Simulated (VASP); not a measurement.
# NaPt (P6/mmm) in VASP: further runs

The runs below take NaPt through single point, relaxation of cell and atoms, with r2SCAN.

Program: VASP 6.6.1. These are calculated values, not measurements. Logs are shortened: lines on timing, memory, paths and dates and some standing lists are left out, and cuts for length are marked.

### 1 The cell of the first run

The structure is hexagonal, space group P6/mmm (No. 191). Conventional cell: a = 5.248 Å, b = 5.248 Å, c = 4.234 Å, α = 90.00°, β = 90.00°, γ = 120.00°. Within 3.4 Å of Na (site symmetry mmm) lie 6 Pt at 2.60 to 2.62 Å and 4 Na at 2.62 Å. Within 3.5 Å of Pt (site symmetry 6/mmm) lie 6 Na at 2.62 Å. Within 3.4 Å of Pt (site symmetry -6m2) lie 6 Na at 2.60 Å and 3 Pt at 3.03 Å.

### 2 Single point, r2SCAN

Input file POSCAR:

```
NaPt
1.0
    5.2477376689      0.0000000000      0.0000000000
   -2.6238688345      4.5446741337      0.0000000000
    0.0000000000      0.0000000000      4.2339701647
Na Pt
3 3
Direct
    0.5000000000      0.0000000000      0.0000000000
    0.5000000000      0.5000000000      0.0000000000
    0.0000000000      0.5000000000      0.0000000000
    0.0000000000      0.0000000000      0.0000000000
    0.3333333333      0.6666666667      0.5000000000
    0.6666666667      0.3333333333      0.5000000000
```

Input file INCAR.step1:

```
SYSTEM = NaPt
PREC = Accurate ; ENCUT = 520
ISMEAR = 0 ; SIGMA = 0.1
LREAL = .FALSE. ; LASPH = .TRUE.
NELM = 80 ; NBANDS = 34
GGA = PE ; ALGO = Normal
EDIFF = 1E-4 ; LWAVE = .TRUE.
LCHARG = .FALSE.
```

Input file INCAR.step2:

```
SYSTEM = NaPt
PREC = Accurate ; ENCUT = 520
EDIFF = 1E-6 ; ISMEAR = 0
SIGMA = 0.1 ; LREAL = .FALSE.
LASPH = .TRUE. ; NELM = 80
ALGO = Normal ; ISIF = 2
LWAVE = .FALSE. ; LCHARG = .FALSE.
METAGGA = R2SCAN ; LMIXTAU = .TRUE.
NBANDS = 34 ; ISTART = 1
```

Input file KPOINTS:

```
Automatic mesh
0
G
  6 6 4
  0 0 0
```

Potentials or basis: VASP PAW PBE potentials, release 64 (Na_pv, Pt).

The run is started by

```sh
$ cat potpaw_PBE.64/Na_pv/POTCAR potpaw_PBE.64/Pt/POTCAR > POTCAR
$ cp INCAR.step1 INCAR
$ mpirun -np 1 vasp_std > vasp.out
$ cp INCAR.step2 INCAR
$ mpirun -np 1 vasp_std > vasp.out
```

OUTCAR:

```text
SYSTEM = NaPt
   PREC = Accurate
   ENCUT = 520
   EDIFF = 1E-6
   ISMEAR = 0
   LREAL = .FALSE.
   LASPH = .TRUE.
   NELM = 80
   ISIF = 2
   METAGGA = R2SCAN
   ISTART = 1

 ion  position               nearest neighbor table
   1  0.500  0.000  0.000-   5 2.60   6 2.60   5 2.60   6 2.60   4 2.62   4 2.62   3 2.62   3 2.62
                             2 2.62   2 2.62
   2  0.500  0.500  0.000-   5 2.60   6 2.60   5 2.60   6 2.60   3 2.62   3 2.62   4 2.62   4 2.62
                             1 2.62   1 2.62
   3  0.000  0.500  0.000-   5 2.60   6 2.60   5 2.60   6 2.60   2 2.62   2 2.62   1 2.62   1 2.62
                             4 2.62   4 2.62
   4  0.000  0.000  0.000-   1 2.62   1 2.62   2 2.62   2 2.62   3 2.62   3 2.62
   5  0.333  0.667  0.500-   3 2.60   3 2.60   1 2.60   1 2.60   2 2.60   2 2.60   6 3.03   6 3.03
                             6 3.03
   6  0.667  0.333  0.500-   3 2.60   3 2.60   1 2.60   1 2.60   2 2.60   2 2.60   5 3.03   5 3.03
                             5 3.03

  LATTYP: Found a hexagonal cell.
 ALAT       =     5.2477376689
 C/A-ratio  =     0.8068181818

  Lattice vectors:

 A1 = (   5.2477376689,   0.0000000000,   0.0000000000)
 A2 = (  -2.6238688345,   4.5446741337,   0.0000000000)
 A3 = (   0.0000000000,   0.0000000000,   4.2339701647)

Analysis of symmetry for initial positions (statically):
=====================================================================
 Subroutine PRICEL returns:
 Original cell was already a primitive cell.

 Routine SETGRP: Setting up the symmetry group for a
 hexagonal supercell.

 Subroutine GETGRP returns: Found 24 space group operations
 (whereof 24 operations were pure point group operations)
 out of a pool of 24 trial point group operations.

The static configuration has the point symmetry D_6h.

Analysis of symmetry for dynamics (positions and initial velocities):
=====================================================================
 Subroutine PRICEL returns:
 Original cell was already a primitive cell.

 Routine SETGRP: Setting up the symmetry group for a
 hexagonal supercell.

 Subroutine GETGRP returns: Found 24 space group operations
 (whereof 24 operations were pure point group operations)
 out of a pool of 24 trial point group operations.

The dynamic configuration has the point symmetry D_6h.

 Subroutine INISYM returns: Found 24 space group operations
 (whereof 24 operations are pure point group operations),
 and found     1 'primitive' translations

----------------------------------------------------------------------------------------

                                     Primitive cell

  volume of cell :     100.9770

  direct lattice vectors                    reciprocal lattice vectors
     5.247737669  0.000000000  0.000000000     0.190558306  0.110018889  0.000000000
    -2.623868835  4.544674134  0.000000000     0.000000000  0.220037778  0.000000000
     0.000000000  0.000000000  4.233970165     0.000000000  0.000000000  0.236184943

  length of vectors
     5.247737669  5.247737669  4.233970165     0.220037778  0.220037778  0.236184943

  position of ions in fractional coordinates (direct lattice)
     0.500000000  0.000000000  0.000000000
     0.500000000  0.500000000  0.000000000
     0.000000000  0.500000000  0.000000000
     0.000000000  0.000000000  0.000000000
     0.333333333  0.666666667  0.500000000
     0.666666667  0.333333333  0.500000000

  ion indices of the primitive-cell ions
   primitive index   ion index
                 1           1
                 2           2
                 3           3
                 4           4
                 5           5
                 6           6

----------------------------------------------------------------------------------------

 KPOINTS: Automatic mesh

Automatic generation of k-mesh.
 Grid dimensions read from file:
 generate k-points for:    6    6    4

 Generating k-lattice:

  Cartesian coordinates                     Fractional coordinates (reciprocal lattice)
     0.031759718  0.018336482  0.000000000     0.166666667  0.000000000  0.000000000
     0.000000000  0.036672963  0.000000000     0.000000000  0.166666667  0.000000000
     0.000000000  0.000000000  0.059046236     0.000000000  0.000000000  0.250000000

  Length of vectors
     0.036672963  0.036672963  0.059046236

  Shift w.r.t. Gamma in fractional coordinates (k-lattice)
     0.000000000  0.000000000  0.000000000

 Subroutine IBZKPT returns following result:
 ===========================================

 Found     21 irreducible k-points:

 Following reciprocal coordinates:
            Coordinates               Weight
  0.000000  0.000000  0.000000      1.000000
  0.166667  0.000000  0.000000      6.000000
  0.333333  0.000000  0.000000      6.000000
  0.500000  0.000000  0.000000      3.000000
  0.166667  0.166667  0.000000      6.000000
  0.333333  0.166667  0.000000     12.000000
[... 13 lines left out ...]
  0.333333  0.166667  0.500000     12.000000
  0.333333  0.333333  0.500000      2.000000
   k-points           NKPTS =     21   k-points in BZ     NKDIM =     21   number of bands    NBANDS=     34
   number of dos      NEDOS =    301   number of ions     NIONS =      6
   total plane-waves  NPLWV =  51200
   dimension x,y,z NGX =    40 NGY =   40 NGZ =   32
   dimension x,y,z NGXF=    80 NGYF=   80 NGZF=   64
   ions per type =               3   3
   NGX,Y,Z   is equivalent  to a cutoff of  12.67, 12.67, 12.56 a.u.
   NGXF,Y,Z  is equivalent  to a cutoff of  25.34, 25.34, 25.13 a.u.
 SYSTEM =  NaPt
   PREC   = accura    normal or accurate (medium, high low for compatibility)
   ISTART =      1    job   : 0-new  1-cont  2-samecut
   ICHARG =      0    charge: 1-file 2-atom 10-const
   ISPIN  =      1    spin polarized calculation?
   LNONCOLLINEAR =      F non collinear calculations
   LSORBIT =      F    spin-orbit coupling
   LASPH  =      T    aspherical Exc in radial PAW
   ENCUT  =  520.0 eV  38.22 Ry    6.18 a.u.   9.76  9.76  7.87*2*pi/ulx,y,z
   NELM   =     80;   NELMIN=  2; NELMDL=  0     # of ELM steps
   EDIFF  = 0.1E-05   stopping-criterion for ELM
   LREAL  =      F    real-space projection
   EDIFFG = 0.1E-04   stopping-criterion for IOM
   NSW    =      0    number of steps for IOM
   IBRION =     -1    ionic relax: 0-MD 1-quasi-New 2-CG
   NFREE  =      0    steps in history (QN), initial steepest desc. (CG)
   ISIF   =      2    stress and relaxation
   ISYM   =      2    0-nonsym 1-usesym 2-fastsym
   POTIM  = 0.5000    time-step for ionic-motion
   TEBEG  =    0.0;   TEEND  =   0.0 temperature during run
   PSTRESS=    0.0 pullay stress
   NELECT =      51.0000    total number of electrons
   NUPDOWN=      -1.0000    fix difference up-down
   EMIN   =  10.00;   EMAX   =-10.00  energy-range for DOS
   EFERMI =   0.00;   METHOD = LEGACY
   ISMEAR =     0;   SIGMA  =   0.10  broadening in eV -4-tet -1-fermi 0-gaus
   EFERMI_NEDOS =   21; number of points for ismear=-14 and -15
   IALGO  =     38    algorithm
   IMIX   =      4    mixing-type and parameters
     AMIX     =   0.40;   BMIX     =  1.00
     AMIX_MAG =   1.60;   BMIX_MAG =  1.00
  volume/ion in A,a.u.               =      16.83       113.57
  Fermi-wavevector in a.u.,A,eV,Ry     =   1.303739  2.463710 23.126305  1.699735
  Thomas-Fermi vector in A             =   2.434721
   LORBIT       =      0    0 simple, 1 ext, 2 COOP (PROOUT), +10 PAW based schemes
   METAGGA = R2SCAN    functional components
   LHFCALC =     F    Hartree Fock is set to
   AEXX    =    0.0000 exact exchange contribution
   IVDW    =     0    specifies the selected vdW correction
   LEPSILON=     F    determine dielectric tensor
   LRPA    =     F    only Hartree local field effects (RPA)
 non-spin polarized calculation
 Gauss-broadening in eV      SIGMA  =   0.10
  energy-cutoff  :      520.00
  volume of cell :      100.98
 maximum number of plane-waves:      2745
 NGX is ok and might be reduce to    40
   NGX = 19   NGY = 19   NGZ = 15

 number of electron      51.0000036 magnetization

 Free energy of the ion-electron system (eV)
  ---------------------------------------------------
  ext. energy  EPLUGINS =         0.00000000
  ---------------------------------------------------
  free energy    TOTEN  =      -160.14891997 eV

  energy without entropy =     -160.13321083  energy(sigma->0) =     -160.14106540

 E-fermi :   5.0183     XC(G=0): -11.5399

 val. band max:        4.9909296427   @ k =   0.3333   0.1667   0.2500
 cond. band min:       5.0582278386   @ k =   0.3333   0.1667   0.0000
 fundamental gap:      0.0672981958
 Fermi energy:         5.0182950426

 k-point     1 :       0.0000    0.0000    0.0000
  band No.  band energies     occupation
      1     -19.8824      2.00000
      2     -19.5482      2.00000
      3     -19.5481      2.00000
      4     -19.3910      2.00000
      5     -19.3099      2.00000
      6     -19.3099      2.00000
[... 26 lines left out ...]
     33      13.2523      0.00000
     34      14.6903      0.00000

 k-point     2 :       0.1667    0.0000    0.0000
  band No.  band energies     occupation
      1     -19.8510      2.00000
      2     -19.5494      2.00000
      3     -19.5272      2.00000
      4     -19.3863      2.00000
      5     -19.3148      2.00000
      6     -19.3100      2.00000
[... 26 lines left out ...]
     33      12.9813      0.00000
     34      14.8811      0.00000

 k-point     3 :       0.3333    0.0000    0.0000
  band No.  band energies     occupation
      1     -19.7757      2.00000
      2     -19.5432      2.00000
      3     -19.4695      2.00000
      4     -19.3742      2.00000
      5     -19.3614      2.00000
      6     -19.3273      2.00000
[... 26 lines left out ...]
     33      13.4506      0.00000
     34      13.9326      0.00000
[... 593 lines left out ...]
 k-point    20 :       0.3333    0.1667    0.5000
  band No.  band energies     occupation
      1     -19.7025      2.00000
      2     -19.5504      2.00000
      3     -19.4362      2.00000
      4     -19.4094      2.00000
      5     -19.3864      2.00000
      6     -19.3445      2.00000
[... 26 lines left out ...]
     33      13.2485      0.00000
     34      14.0386      0.00000

 k-point    21 :       0.3333    0.3333    0.5000
  band No.  band energies     occupation
      1     -19.6175      2.00000
      2     -19.6173      2.00000
      3     -19.4737      2.00000
      4     -19.3655      2.00000
      5     -19.3655      2.00000
      6     -19.3259      2.00000
[... 26 lines left out ...]
     33      13.7058      0.00000
     34      13.7059      0.00000

------------------------ aborting loop because EDIFF is reached ----------------------------------------

  FORCE on cell =-STRESS in cart. coord.  units (eV):
  Direction    XX          YY          ZZ          XY          YZ          ZX
  --------------------------------------------------------------------------------------
  -------------------------------------------------------------------------------------
  Total        5.5948002      5.5948002     12.0619568     -0.0000000     -0.0000000      0.0000000
  in kB       88.7712844     88.7712844    191.3840280     -0.0000000     -0.0000000      0.0000000
  external PRESSURE =     122.9755322 kB  Pullay stress =       0.0000000 kB

 VOLUME and BASIS-vectors are now :
 -----------------------------------------------------------------------------
  energy-cutoff  :      520.00
  volume of cell :      100.98
      direct lattice vectors                 reciprocal lattice vectors
     5.247737669  0.000000000  0.000000000     0.190558306  0.110018889  0.000000000
    -2.623868835  4.544674134  0.000000000     0.000000000  0.220037778  0.000000000
     0.000000000  0.000000000  4.233970165     0.000000000  0.000000000  0.236184943

 POSITION                                       TOTAL-FORCE (eV/Angst)
 -----------------------------------------------------------------------------------
      2.62387      0.00000      0.00000        -0.000000      0.000000      0.000000
      1.31193      2.27234      0.00000        -0.000000      0.000000      0.000000
     -1.31193      2.27234      0.00000        -0.000000      0.000000      0.000000
      0.00000      0.00000      0.00000        -0.000000      0.000000      0.000000
     -0.00000      3.02978      2.11699         0.000000     -0.000000      0.000000
      2.62387      1.51489      2.11699        -0.000000      0.000000      0.000000
 -----------------------------------------------------------------------------------
    total drift:                               -0.000000      0.000000     -0.000000

  FREE ENERGIE OF THE ION-ELECTRON SYSTEM (eV)
  ---------------------------------------------------
  free  energy   TOTEN  =      -160.1489199717 eV

  energy  without entropy=     -160.1332108289  energy(sigma->0) =     -160.14106540
```

Wall time 6.1 min (1 thread of Intel Xeon 8259CL, shared host); peak memory 0.26 GiB.

Results:

| Property | Result |
| --- | --- |
| Free energy | -160.1489 eV |
| Pressure | 12.3 GPa |
| Band gap on the k mesh | zero (an odd number of electrons rules out a gap without spin polarisation) |

Caveat: the k points lie up to 0.37 Å⁻¹ apart, too coarse for converged energies and pressures of a metal; the PAW data sets were made with another functional, which shifts forces and pressure a little; spin-orbit coupling is left out, which moves the levels of the heavy elements.

(Part 1 of 2 ends here.)

The gap in the log of VASP goes by the Fermi energy; the results here count the filled bands.